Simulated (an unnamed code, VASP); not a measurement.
# SiO2 (amorphous SiO2): VASP beside the unnamed code, part 2 of 2

One calculation is typed for both programs; each brings its own data sets. How far apart do they land? The cell is taken from a series of runs on this material, whose earlier steps may have relaxed, scaled, displaced or heated it; both programs get it as it stands.

VASP 6.6.1 and the unnamed code.

So far. Step 2 (VASP: single point, PBE, pair 1): The run ends at a pressure of -0.32 GPa, with forces up to 2.9 eV/Å.

## 5. The unnamed code: single point, PBE, pair 2

Level of this step: the unnamed code beside VASP: Kohn-Sham DFT, plane waves, PBE (unnamed code).

A single point takes one fixed geometry, so differences don't come from the geometry; what else differs is listed under the comparison. The cell compared in this pair holds 1216.25 Å³, against 1269.82 Å³ for the pair before.

The cell is taken from a series of runs on this material, whose earlier steps may have relaxed, scaled, displaced or heated it; both programs get it as it stands.

input.yaml reads:

```yaml
crystal:
  lattice:
    - [11.17682, 0.35418, -0.38638]
    - [0.35418, 9.93205, 0.03095]
    - [-0.38638, 0.03095, 10.98229]
  atoms:
    - { symbol: Si, position: [0.22979, 0.27523, 0.35634] }
    - { symbol: Si, position: [0.13451, 0.69883, 0.56725] }
    - { symbol: Si, position: [0.32588, 0.00142, 0.79816] }
    - { symbol: Si, position: [0.79966, 0.00096, 0.38445] }
    - { symbol: Si, position: [0.83547, 0.30279, 0.07287] }
    - { symbol: Si, position: [0.65462, 0.06469, 0.61944] }
    - { symbol: Si, position: [0.40308, 0.82155, 0.34009] }
    - { symbol: Si, position: [0.18947, 0.87342, 0.16635] }
    - { symbol: Si, position: [0.69115, 0.29123, 0.81787] }
    - { symbol: Si, position: [0.23783, 0.60514, 0.00478] }
    - { symbol: Si, position: [0.67654, 0.82615, 0.79642] }
    - { symbol: Si, position: [0.79154, 0.54931, 0.71639] }
    - { symbol: Si, position: [0.0894, 0.98624, 0.66459] }
    - { symbol: Si, position: [0.32476, 0.54656, 0.43997] }
    - { symbol: Si, position: [0.45242, 0.74362, 0.94076] }
    - { symbol: Si, position: [0.57977, 0.67843, 0.20245] }
    - { symbol: Si, position: [0.99592, 0.19239, 0.45665] }
    - { symbol: Si, position: [0.99111, 0.76994, 0.32106] }
    - { symbol: Si, position: [0.8434, 0.57322, 0.20261] }
    - { symbol: Si, position: [0.47611, 0.20446, 0.96474] }
    - { symbol: Si, position: [0.62771, 0.1738, 0.20303] }
    - { symbol: Si, position: [0.55596, 0.41143, 0.35448] }
    - { symbol: Si, position: [0.0572, 0.12842, 0.02904] }
    - { symbol: Si, position: [0.02595, 0.63053, 0.81598] }
    - { symbol: Si, position: [0.4014, 0.06381, 0.52632] }
    - { symbol: Si, position: [0.25232, 0.31881, 0.08275] }
    - { symbol: Si, position: [0.92593, 0.92214, 0.85024] }
    - { symbol: Si, position: [0.81557, 0.43553, 0.46252] }
    - { symbol: O, position: [0.56164, 0.28078, 0.87594] }
    - { symbol: O, position: [0.61356, 0.93786, 0.6992] }
    - { symbol: O, position: [0.06148, 0.64401, 0.67635] }
    - { symbol: O, position: [0.57811, 0.75534, 0.87406] }
    - { symbol: O, position: [0.15269, 0.85856, 0.59324] }
    - { symbol: O, position: [0.31302, 0.17784, 0.45283] }
    - { symbol: O, position: [0.09308, 0.86015, 0.27013] }
    - { symbol: O, position: [0.49962, 0.74452, 0.08502] }
    - { symbol: O, position: [0.73741, 0.70341, 0.72313] }
    - { symbol: O, position: [0.45736, 0.46303, 0.4517] }
    - { symbol: O, position: [0.86722, 0.85328, 0.35938] }
    - { symbol: O, position: [0.14106, 0.56495, 0.89606] }
    - { symbol: O, position: [0.3223, 0.89969, 0.22925] }
    - { symbol: O, position: [0.20152, 0.74526, 0.07462] }
    - { symbol: O, position: [0.3671, 0.61427, 0.94096] }
    - { symbol: O, position: [0.68134, 0.38381, 0.43782] }
    - { symbol: O, position: [0.79472, 0.27581, 0.93006] }
    - { symbol: O, position: [0.71113, 0.17626, 0.71287] }
    - { symbol: O, position: [0.69855, 0.43939, 0.75478] }
    - { symbol: O, position: [0.78305, 0.90676, 0.87111] }
    - { symbol: O, position: [0.38108, 0.31102, 0.02217] }
    - { symbol: O, position: [0.81657, 0.54136, 0.57304] }
    - { symbol: O, position: [0.8585, 0.46212, 0.0953] }
    - { symbol: O, position: [0.26391, 0.24637, 0.21699] }
    - { symbol: O, position: [0.53657, 0.26712, 0.28505] }
    - { symbol: O, position: [0.97525, 0.04792, 0.92787] }
    - { symbol: O, position: [0.69047, 0.04341, 0.28075] }
    - { symbol: O, position: [0.05289, 0.68554, 0.43953] }
    - { symbol: O, position: [0.54292, 0.78096, 0.31221] }
    - { symbol: O, position: [0.36119, 0.85835, 0.8696] }
    - { symbol: O, position: [0.91356, 0.53293, 0.80839] }
    - { symbol: O, position: [0.95693, 0.20746, 0.10951] }
    - { symbol: O, position: [0.53224, 0.12781, 0.54505] }
    - { symbol: O, position: [0.99258, 0.77393, 0.88247] }
    - { symbol: O, position: [0.72081, 0.67111, 0.17524] }
    - { symbol: O, position: [0.73195, 0.26857, 0.16286] }
    - { symbol: O, position: [0.23119, 0.48157, 0.1022] }
    - { symbol: O, position: [0.3599, 0.02426, 0.65927] }
    - { symbol: O, position: [0.849, 0.50175, 0.33605] }
    - { symbol: O, position: [0.06952, 0.11322, 0.57102] }
    - { symbol: O, position: [0.09063, 0.24449, 0.36603] }
    - { symbol: O, position: [0.26334, 0.60812, 0.56195] }
    - { symbol: O, position: [0.91423, 0.31654, 0.50963] }
    - { symbol: O, position: [0.33601, 0.68155, 0.35728] }
    - { symbol: O, position: [0.14839, 0.24626, 0.99592] }
    - { symbol: O, position: [0.23652, 0.43614, 0.38298] }
    - { symbol: O, position: [0.40914, 0.92044, 0.4559] }
    - { symbol: O, position: [0.55517, 0.12371, 0.078] }
    - { symbol: O, position: [0.74862, 0.01038, 0.5204] }
    - { symbol: O, position: [0.39511, 0.10693, 0.88277] }
    - { symbol: O, position: [0.95735, 0.95369, 0.70926] }
    - { symbol: O, position: [0.14599, 0.01144, 0.09449] }
    - { symbol: O, position: [0.90602, 0.10274, 0.3751] }
    - { symbol: O, position: [0.95515, 0.66991, 0.20867] }
    - { symbol: O, position: [0.17845, 0.02051, 0.78457] }
    - { symbol: O, position: [0.55328, 0.52486, 0.24467] }
kpoints:
  mp_grid: { grid: [1, 1, 1] }
hamiltonian:
  xc: pbe
scf:
  occupations: { method: fermi_dirac, width: 0.025 }
output:
  forces: true
  stress: true
  populations: true
  dos:
    method: { smearing: { sigma: 0.08 } }
    de: 0.05
    projected: { site_lists: { O: [O], Si: [Si] } }
  eigenvalues: true
  write_density: true
  write_potential: true
  volumetric_format: npy
```

Command:

```sh
$ dft run input.yaml --threads 4 --pin off --max-ram 8192MiB --backend cpu --events-out ev --progress --plain --runs-dir out
```

Numbers of over 12 decimals in the logs are rounded to 6 here.

The program printed:

```text
[...]
Crystal: 84 atoms, lattice volume = 1216.251 Å³
Basis set: ecut = 420 eV, 23761 PW (Γ), exchange–correlation on 150×144×150 points (8 copies of the dense FFT grid, shifted against one another)
Bands: 308, of which v1, the nominal top of the filled ones, is band 224 counted from 1 (223 counted from 0)
Symmetry: 1 space group operations
[...]
k-points: 1
[...]
P = ⅓ Tr σ = 0.0016 GPa (0.016 kbar)
--- Band table (eV) ---
  k-point 0: bands = [... 220 lower, 1.1835, 1.2392, 1.2516, 1.3224, 6.6975, 8.1778, 8.3643, 8.4280, ... 80 higher]
--- Löwdin populations: 84 sites ---
  site symbol       q [e]
     0     Si      2.2051
     1     Si      2.2095
     2     Si      2.2009
     3     Si      2.2074
     4     Si      2.2103
     5     Si      2.2146
     6     Si      2.2185
     7     Si      2.2069
[...]
80      O      6.7953
    81      O      6.7783
    82      O      6.7816
    83      O      6.7941
  spilling = 0.013691 (of n_electrons = 448.000000)
```

It took 16 s on 4 threads of Arm Neoverse V1, shared host; peak memory 1.3 GiB.

## 6. VASP: single point, PBE, pair 2

The same cell, functional, mesh and smearing now go to VASP, with its own data sets.

INCAR reads:

```
SYSTEM = SiO2
PREC = Accurate
ENCUT = 600
EDIFF = 1E-06
NELM = 120
ISMEAR = -1
SIGMA = 0.025
LREAL = Auto
ALGO = Normal
GGA = PE
NBANDS = 288
LORBIT = 11
LWAVE = .FALSE.
LCHARG = .FALSE.
ISIF = 2
LASPH = .TRUE.
GGA_COMPAT = .FALSE.
EFERMI = MIDGAP
NCORE = 2
```

POSCAR reads:

```
SiO2
1.0
   11.1768200000      0.3541800000     -0.3863800000
    0.3541800000      9.9320500000      0.0309500000
   -0.3863800000      0.0309500000     10.9822900000
Si O
28 56
Direct
    0.2297900000      0.2752300000      0.3563400000
    0.1345100000      0.6988300000      0.5672500000
    0.3258800000      0.0014200000      0.7981600000
    0.7996600000      0.0009600000      0.3844500000
    0.8354700000      0.3027900000      0.0728700000
    0.6546200000      0.0646900000      0.6194400000
    0.4030800000      0.8215500000      0.3400900000
    0.1894700000      0.8734200000      0.1663500000
    0.6911500000      0.2912300000      0.8178700000
    0.2378300000      0.6051400000      0.0047800000
    0.6765400000      0.8261500000      0.7964200000
    0.7915400000      0.5493100000      0.7163900000
    0.0894000000      0.9862400000      0.6645900000
    0.3247600000      0.5465600000      0.4399700000
    0.4524200000      0.7436200000      0.9407600000
    0.5797700000      0.6784300000      0.2024500000
    0.9959200000      0.1923900000      0.4566500000
    0.9911100000      0.7699400000      0.3210600000
    0.8434000000      0.5732200000      0.2026100000
    0.4761100000      0.2044600000      0.9647400000
    0.6277100000      0.1738000000      0.2030300000
    0.5559600000      0.4114300000      0.3544800000
    0.0572000000      0.1284200000      0.0290400000
    0.0259500000      0.6305300000      0.8159800000
    0.4014000000      0.0638100000      0.5263200000
    0.2523200000      0.3188100000      0.0827500000
    0.9259300000      0.9221400000      0.8502400000
    0.8155700000      0.4355300000      0.4625200000
    0.5616400000      0.2807800000      0.8759400000
    0.6135600000      0.9378600000      0.6992000000
    0.0614800000      0.6440100000      0.6763500000
    0.5781100000      0.7553400000      0.8740600000
    0.1526900000      0.8585600000      0.5932400000
    0.3130200000      0.1778400000      0.4528300000
    0.0930800000      0.8601500000      0.2701300000
    0.4996200000      0.7445200000      0.0850200000
    0.7374100000      0.7034100000      0.7231300000
    0.4573600000      0.4630300000      0.4517000000
    0.8672200000      0.8532800000      0.3593800000
    0.1410600000      0.5649500000      0.8960600000
    0.3223000000      0.8996900000      0.2292500000
    0.2015200000      0.7452600000      0.0746200000
    0.3671000000      0.6142700000      0.9409600000
    0.6813400000      0.3838100000      0.4378200000
    0.7947200000      0.2758100000      0.9300600000
    0.7111300000      0.1762600000      0.7128700000
    0.6985500000      0.4393900000      0.7547800000
    0.7830500000      0.9067600000      0.8711100000
    0.3810800000      0.3110200000      0.0221700000
    0.8165700000      0.5413600000      0.5730400000
    0.8585000000      0.4621200000      0.0953000000
    0.2639100000      0.2463700000      0.2169900000
    0.5365700000      0.2671200000      0.2850500000
    0.9752500000      0.0479200000      0.9278700000
    0.6904700000      0.0434100000      0.2807500000
    0.0528900000      0.6855400000      0.4395300000
    0.5429200000      0.7809600000      0.3122100000
    0.3611900000      0.8583500000      0.8696000000
    0.9135600000      0.5329300000      0.8083900000
    0.9569300000      0.2074600000      0.1095100000
    0.5322400000      0.1278100000      0.5450500000
    0.9925800000      0.7739300000      0.8824700000
    0.7208100000      0.6711100000      0.1752400000
    0.7319500000      0.2685700000      0.1628600000
    0.2311900000      0.4815700000      0.1022000000
    0.3599000000      0.0242600000      0.6592700000
    0.8490000000      0.5017500000      0.3360500000
    0.0695200000      0.1132200000      0.5710200000
    0.0906300000      0.2444900000      0.3660300000
    0.2633400000      0.6081200000      0.5619500000
    0.9142300000      0.3165400000      0.5096300000
    0.3360100000      0.6815500000      0.3572800000
    0.1483900000      0.2462600000      0.9959200000
    0.2365200000      0.4361400000      0.3829800000
    0.4091400000      0.9204400000      0.4559000000
    0.5551700000      0.1237100000      0.0780000000
    0.7486200000      0.0103800000      0.5204000000
    0.3951100000      0.1069300000      0.8827700000
    0.9573500000      0.9536900000      0.7092600000
    0.1459900000      0.0114400000      0.0944900000
    0.9060200000      0.1027400000      0.3751000000
    0.9551500000      0.6699100000      0.2086700000
    0.1784500000      0.0205100000      0.7845700000
    0.5532800000      0.5248600000      0.2446700000
```

KPOINTS reads:

```
Automatic mesh
0
Gamma
1 1 1
0 0 0
```

Potentials, in the order of the species: Si and O (PBE family, release 64).

Command:

```sh
$ mpirun -np 8 vasp_gam
```

The program printed:

```text
[... set-up lines as in an earlier step ...]
 entering main loop
       N       E                     dE             d eps       ncg     rms          rms(c)
DAV:   1     0.449537403991E+04    0.44954E+04   -0.28246E+05   576   0.169E+03
DAV:   2    -0.334510570765E+03   -0.48299E+04   -0.46699E+04   720   0.389E+02
DAV:   3    -0.739397744797E+03   -0.40489E+03   -0.40239E+03   696   0.120E+02
DAV:   4    -0.747924568160E+03   -0.85268E+01   -0.84929E+01   688   0.187E+01
[...]
DAV:  15    -0.659519691526E+03    0.53350E-04   -0.94295E-05   712   0.420E-02    0.106E-02
DAV:  16    -0.659519693729E+03   -0.22024E-05   -0.51811E-05   696   0.181E-02    0.143E-02
DAV:  17    -0.659519693110E+03    0.61885E-06   -0.32266E-06   512   0.417E-03
   1 F= -.65951969E+03 E0= -.65951969E+03  d E =0.000000E+00
```

From OUTCAR (step 6):

```text
  Total       -0.6583714     -0.9958237     -1.0260293     -0.0113159      0.0847248     -0.0303189
  in kB       -0.8672783     -1.3118071     -1.3515972     -0.0149065      0.1116087     -0.0399393
  external PRESSURE =      -1.1768942 kB  Pullay stress =       0.0000000 kB

 POSITION                                       TOTAL-FORCE (eV/Angst)
 -----------------------------------------------------------------------------------
      2.52812      2.82601      3.83316        -0.003027     -0.017680     -0.001431
      1.53173      7.00601      6.19936         0.000040     -0.031480      0.006618
[...]
11.02292      2.27770      4.63621         0.028399      0.014019     -0.002912
     11.22610      8.00805      3.16686        -0.004831     -0.000873      0.007288
      9.55127      5.99824      1.91699         0.014899      0.005602     -0.028942
      5.02106      2.22919     10.41742        -0.011556      0.006580     -0.030698
      6.99891      1.95480      1.99258        -0.019212     -0.039278      0.016225
      6.22262      4.29422      3.69092        -0.020879     -0.028025      0.020369
      0.67358      1.29663      0.30080         0.012315     -0.013338     -0.016039
      0.19808      6.29690      8.97082         0.024121     -0.040995      0.011301
      4.30562      0.79222      5.62708        -0.023700      0.008157     -0.000057
      2.90108      3.25836      0.82116        -0.006385     -0.005118     -0.000852
     10.34704      9.51300      9.00836        -0.017299      0.035073      0.042039
[...]
-----------------------------------------------------------------------------------
    total drift:                                0.023971     -0.004963      0.000322

  FREE ENERGIE OF THE ION-ELECTRON SYSTEM (eV)
  ---------------------------------------------------
  free  energy   TOTEN  =      -659.5196931099 eV

  energy  without entropy=     -659.5196931099  energy(sigma->0) =     -659.51969311

[... 3 further parts left out ...]
[key lines of the parts left out:]
E-fermi :   2.7524
```

The run ends at a pressure of -0.12 GPa, with forces up to 0.057 eV/Å.

## 7. Side by side

What differs besides the data sets and the points named for the pairs above, as far as they apply: the cutoff is 420 eV in the unnamed code and 600 eV in VASP (PREC = Accurate, projectors in real space). Total energies have different zeros and are not compared.

The two programs side by side:

```csv
quantity,unnamed code,VASP,difference
pressure (GPa),0.00,-0.12,+0.12
gap on the k mesh (eV),5.375,5.373,+0.002
```

The largest component of a force difference here is 41 meV/Å. A gap on the mesh is an upper bound, since the band edges may lie between its points.

## 8. Results

| Item | Value |
| --- | --- |
| r.m.s. force difference (single point, PBE, pair 1) | 1.7 % of the r.m.s. force |
| difference in gap on the k mesh (single point, PBE, pair 2) | 0.0022 eV |
| r.m.s. force difference (single point, PBE, pair 2) | 12 meV/Å |

**Reading.** The r.m.s. force difference is 12 meV/Å (single point, PBE, pair 2), at about the 12 meV/Å picked in this series as the mark of a large difference. Such differences can come from data sets, numerical settings and the points named under the comparisons, not from the functional's error against experiment.

[Lines on the potential files, build, host, timing and source positions are cut from VASP's logs without a mark.]

[Logs are printed without paths, hosts, clocks, repeated set-up lines and the standing remarks that a program may print on its own settings, such as how far it seeks lower states.]

[Hosts, paths, dates, database ids (printed as entryN), source tags and the programs' standing remarks are cut or masked in the printed files.]

[VASP runs that did not converge can be left out without a line of their own.]
